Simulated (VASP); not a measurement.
# ZnNH₂Br: constrained RPA: how the levels kept from screening move one pair's Coulomb integrals

ZnNH₂Br, molecule in box, 5 atoms in the cell. PBE, constrained RPA for the effective Coulomb interaction; PAW potentials N_GW, Zn_GW, Br_GW, H_GW (PBE set).

Room added around the molecule (Å): 8; Target states: HOMO and LUMO; Empty bands asked for: 389; Cutoff of the response function (eV): 80.

## Input

INCAR.step1:
```
SYSTEM = ZnH2BrN
ENCUT = 420
PREC = Accurate
ISMEAR = -1
SIGMA = 0.02
LASPH = .True.
EDIFF = 1E-7
GGA = PE
ALGO = Normal
NELM = 150
LWAVE = .True.
LCHARG = .False.
```

INCAR.step2, as INCAR.step1 but for:
```
- NELM = 150
+ NELM = 40
+ NELMIN = 12
+ NBANDS = 402
+ LOPTICS = .True.
```

INCAR.step3:
```
SYSTEM = ZnH2BrN
ENCUT = 420
PREC = Accurate
ISMEAR = -1
SIGMA = 0.02
LASPH = .True.
GGA = PE
ALGO = CRPA
NBANDS = 404
ENCUTGW = 80
PRECFOCK = Fast
LOCALIZED_BASIS = BLOCH
LWAVE = .False.
LCHARG = .False.
NTARGET_STATES = 13 14
```

INCAR.step4, as INCAR.step3 but for:
```
+ NCRPA_BANDS = 13 14
```

INCAR.step5 to INCAR.step6 change the same tag again: NCRPA_BANDS = 12 13 14 15, 11 12 13 14 15 16.

KPOINTS:
```
k-points
0
Gamma
  1 1 1
```

POSCAR:
```
ZnH2BrN
1.0
   11.1200000000      0.0000000000      0.0000000000
    0.0000000000     11.3700000000      0.0000000000
    0.0000000000      0.0000000000     10.2300000000
N Zn Br H
1 1 1 2
Direct
    0.4174820100      0.5993315800      0.4615395800
    0.5116546800      0.4846965700      0.5307380200
    0.6401888400      0.3516358900      0.6092326500
    0.3598111600      0.5733861000      0.3907673500
    0.3708003700      0.6483641100      0.5265249200
```

Commands (each step's output is kept before the next begins):
```
cat potpaw_PBE.64/N_GW/POTCAR potpaw_PBE.64/Zn_GW/POTCAR potpaw_PBE.64/Br_GW/POTCAR potpaw_PBE.64/H_GW/POTCAR > POTCAR
cp INCAR.step1 INCAR
mpirun -np 4 vasp_std > vasp.out
cp INCAR.step2 INCAR
mpirun -np 4 vasp_std > vasp.out
cp INCAR.step3 INCAR
mpirun -np 4 vasp_std > vasp.out
rm WFULL*.tmp
cp INCAR.step4 INCAR
mpirun -np 4 vasp_std > vasp.out
rm WFULL*.tmp
cp INCAR.step5 INCAR
mpirun -np 4 vasp_std > vasp.out
rm WFULL*.tmp
cp INCAR.step6 INCAR
mpirun -np 4 vasp_std > vasp.out
```

## Result

- Smallest screened Coulomb mean in the table (eV): 6.28
- Largest (eV): 6.48

The same integrals with different levels kept from screening:

| Transitions left out of the screening | Number of target states | Screened Coulomb mean (eV) | Screened exchange between states (eV) | Bare exchange between states (eV) |
|---|---|---|---|---|
| nothing | 2 | 6.28 | 0.21 | 0.40 |
| HOMO and LUMO (bands 13 to 14) | 2 | 6.32 | 0.24 | 0.40 |
| HOMO-1 to LUMO+1 (bands 12 to 15) | 2 | 6.33 | 0.24 | 0.40 |
| HOMO-2 to LUMO+2 (bands 11 to 16) | 2 | 6.48 | 0.26 | 0.40 |

Target levels:

| Band | Energy (eV) | Occupation |
|---|---|---|
| 13 | -5.71 | 1.00 |
| 14 | -1.69 | 0.00 |

VASP 6.6.1 took 164 s on 4 cores (Intel Xeon 6975P-C (Granite Rapids)), a shared host.
